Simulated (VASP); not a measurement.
# YSi2 (P6/mmm) in VASP: notebook, part 2 of 2

VASP 6.6.1. The steps go on from the part before.

### 6 Single point, PBEsol (18.99 Å³/atom)

This run uses another cell than the first one, of 18.99 Å³/atom.

INCAR reads:

```
SYSTEM = YSi2
PREC     = Accurate       ! precision mode
ENCUT    = 520            ! plane-wave cutoff, eV
EDIFF    = 1E-6           ! SCF threshold, eV
ISMEAR   = 0              ! smearing method
SIGMA    = 0.05           ! smearing width, eV
LREAL    = .FALSE.        ! projectors in reciprocal space
LASPH    = .TRUE.         ! aspherical terms in the spheres
NELM     = 60             ! most SCF steps
ALGO     = Normal         ! electronic algorithm
ISIF     = 2              ! what is computed and relaxed
LWAVE    = .FALSE.        ! write WAVECAR
LCHARG   = .FALSE.        ! write CHGCAR
GGA      = PS             ! functional
NBANDS   = 16             ! bands
```

KPOINTS reads:

```
Automatic mesh
0
G
  10 10 8
  0 0 0
```

POSCAR reads:

```
YSi2
1.0
    4.0980881841      0.0000000000      0.0000000000
   -2.0490440921      3.5490484744      0.0000000000
    0.0000000000      0.0000000000      3.9166189487
Y Si
1 2
Direct
    0.0000000000      0.0000000000      0.0000000000
    0.3333333333      0.6666666667      0.5000000000
    0.6666666667      0.3333333333      0.5000000000
```

Potentials or basis: VASP PAW PBE potentials, release 64 (Y_sv, Si).

The run is started by

```
> cat potpaw_PBE.64/Y_sv/POTCAR potpaw_PBE.64/Si/POTCAR > POTCAR
> mpirun -np 1 vasp_std > vasp.out
```

OUTCAR:

```text
SYSTEM = YSi2
   PREC = Accurate
   ENCUT = 520
   EDIFF = 1E-6
   ISMEAR = 0
   LREAL = .FALSE.
   LASPH = .TRUE.
   NELM = 60
   ISIF = 2
   GGA = PS

 ion  position               nearest neighbor table
   1  0.000  0.000  0.000-   2 3.07   3 3.07   2 3.07   3 3.07   3 3.07   3 3.07   2 3.07   2 3.07
                             3 3.07   3 3.07   2 3.07   2 3.07
   2  0.333  0.667  0.500-   3 2.37   3 2.37   3 2.37   1 3.07   1 3.07   1 3.07   1 3.07   1 3.07
                             1 3.07
   3  0.667  0.333  0.500-   2 2.37   2 2.37   2 2.37   1 3.07   1 3.07   1 3.07   1 3.07   1 3.07
                             1 3.07

  LATTYP: Found a hexagonal cell.
 ALAT       =     4.0980881841
 C/A-ratio  =     0.9557185626

  Lattice vectors:

 A1 = (   4.0980881841,   0.0000000000,   0.0000000000)
 A2 = (  -2.0490440921,   3.5490484744,   0.0000000000)
 A3 = (   0.0000000000,   0.0000000000,   3.9166189487)

Analysis of symmetry for initial positions (statically):
=====================================================================
 Subroutine PRICEL returns:
 Original cell was already a primitive cell.

 Routine SETGRP: Setting up the symmetry group for a
 hexagonal supercell.

 Subroutine GETGRP returns: Found 24 space group operations
[... 171 lines left out ...]
 fundamental gap:      0.0133257166
 Fermi energy:         6.9915720393

 k-point     1 :       0.0000    0.0000    0.0000
  band No.  band energies     occupation
      1     -35.5173      2.00000
      2     -15.5422      2.00000
      3     -15.5422      2.00000
      4     -15.5320      2.00000
      5      -5.0369      2.00000
      6       3.5594      2.00000
[... 433 lines left out ...]
      3     -15.5856      2.00000
      4     -15.5335      2.00000
      5      -2.7624      2.00000
      6      -1.3306      2.00000
[... 8 lines left out ...]
     15      11.4153      0.00000
     16      12.9322      0.00000

 [... further k-points ...]

------------------------ aborting loop because EDIFF is reached ----------------------------------------

  FORCE on cell =-STRESS in cart. coord.  units (eV):
  Direction    XX          YY          ZZ          XY          YZ          ZX
  --------------------------------------------------------------------------------------
  -------------------------------------------------------------------------------------
  Total       -0.6243137     -0.6243137     -0.6010227      0.0000000      0.0000000     -0.0000000
  in kB      -17.5593685    -17.5593685    -16.9042894      0.0000000      0.0000000     -0.0000000
  external PRESSURE =     -17.3410088 kB  Pullay stress =       0.0000000 kB

 VOLUME and BASIS-vectors are now :
 -----------------------------------------------------------------------------
  energy-cutoff  :      520.00
  volume of cell :       56.96
      direct lattice vectors                 reciprocal lattice vectors
     4.098088184  0.000000000  0.000000000     0.244016223  0.140882832  0.000000000
    -2.049044092  3.549048474  0.000000000     0.000000000  0.281765664  0.000000000
     0.000000000  0.000000000  3.916618949     0.000000000  0.000000000  0.255322260

 POSITION                                       TOTAL-FORCE (eV/Angst)
 -----------------------------------------------------------------------------------
      0.00000      0.00000      0.00000        -0.000000      0.000000     -0.000000
     -0.00000      2.36603      1.95831         0.000000      0.000000     -0.000000
      2.04904      1.18302      1.95831        -0.000000      0.000000      0.000000
 -----------------------------------------------------------------------------------
    total drift:                                0.000000     -0.000000      0.000000

  FREE ENERGIE OF THE ION-ELECTRON SYSTEM (eV)
  ---------------------------------------------------
  free  energy   TOTEN  =       -20.1595447544 eV

  energy  without entropy=      -20.1569556607  energy(sigma->0) =      -20.15825021
```

stdout:

```text
POSCAR found type information on POSCAR Y Si
 POSCAR found :  2 types and       3 ions
 scaLAPACK will be used
 -----------------------------------------------------------------------------
|                                                                             |
|                                                                             |
|     You enforced a specific xc type in the INCAR file but a different       |
|     I HOPE YOU KNOW WHAT YOU ARE DOING!                                     |
|                                                                             |
 -----------------------------------------------------------------------------

 LDA part: xc-table for (Slater+PW92), standard interpolation
 POSCAR, INCAR and KPOINTS ok, starting setup
 FFT: planning ... GRIDC
 FFT: planning ... GRID_SOFT
 FFT: planning ... GRID
 WAVECAR not read
 entering main loop
```

Run time: 24 s. Hardware: 1 thread of Intel Xeon 6975P-C (Granite Rapids), shared host; peak memory 0.22 GiB.

Results:

| Item | Value |
| --- | --- |
| Free energy | -20.1595 eV |
| Pressure | -1.7 GPa |
| Band gap on the k mesh | zero (an odd number of electrons rules out a gap without spin polarisation) |

Caveat: the PAW data sets were made with another functional, which shifts forces and pressure a little; an odd number of electrons without spin polarisation forces a metal; a magnetic or distorted state may lie lower.

### 7 The runs side by side

```tsv
cell	gap on the mesh (eV)	pressure (GPa)
a = 4.032, b = 4.032, c = 3.808 Å, angles 90.0, 90.0, 120.0°, 3 atoms	none	4.1
a = 4.052, b = 4.052, c = 3.849 Å, angles 90.0, 90.0, 120.0°, 3 atoms	none	2.0
a = 4.075, b = 4.075, c = 3.883 Å, angles 90.0, 90.0, 120.0°, 3 atoms	none	0.0
a = 4.098, b = 4.098, c = 3.917 Å, angles 90.0, 90.0, 120.0°, 3 atoms	none	-1.7
```

Alike in all rows: task single point; level PBEsol; potentials or basis VASP PAW PBE potentials, release 64 (Y_sv, Si); no spin polarisation; k mesh 10 × 10 × 8; cutoff (eV) 520; smearing gaussian 0.05 eV.

Caveats: the PAW data sets were made with another functional, which shifts forces and pressure a little; an odd number of electrons without spin polarisation forces a metal; a magnetic or distorted state may lie lower; the cell stands under pressure (at least some runs).

Total energies depend on the potentials used, so only differences within one code and one set of settings carry meaning.

The gap in the log of VASP goes by the Fermi energy; the results here count the filled bands.